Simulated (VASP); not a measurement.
Sc2Si4S3 (an interface model), 9 atoms in the cell. The cell holds a interface, 9 atoms: a = 3.978 Å, b = 3.739 Å, c = 11.576 Å, α = 90.01°, β = 90.01°, γ = 105.83°. The cell was built by a generator and needn't be a form met in nature.

```yaml
Program: VASP 6.6.1
Task: single point
Functional: PBE
Potentials_or_basis: VASP PAW PBE potentials, release 64 (S, Sc_sv, Si)
Cutoff: 520 eV
k_mesh: 4 × 4 × 2
Occupations: gaussian, width 0.1 eV
Spin: no spin polarisation
Dipole_correction: no
Further_INCAR_settings: ALGO = Fast; EDIFF = 1e-06; NBANDS = 38
```

Potentials or basis: VASP PAW PBE potentials, release 64 (S, Sc_sv, Si).

Launch:

```bash
$ cat potpaw_PBE.64/S/POTCAR potpaw_PBE.64/Sc_sv/POTCAR potpaw_PBE.64/Si/POTCAR > POTCAR
$ mpirun -np 1 vasp_std > vasp.out
```

Hardware: 1 thread of Intel(R) Xeon(R) Platinum 8259CL CPU @ 2.50GHz (Skylake/Cascade Lake), on a shared host.

Problem. How long does it take, and how much memory?

Solution. It took 4.1 min on 1 thread of Intel(R) Xeon(R) Platinum 8259CL CPU @ 2.50GHz (Skylake/Cascade Lake), with other jobs on the host, peak memory 0.32 GiB. Counts: scf iterations 21, k points 20.
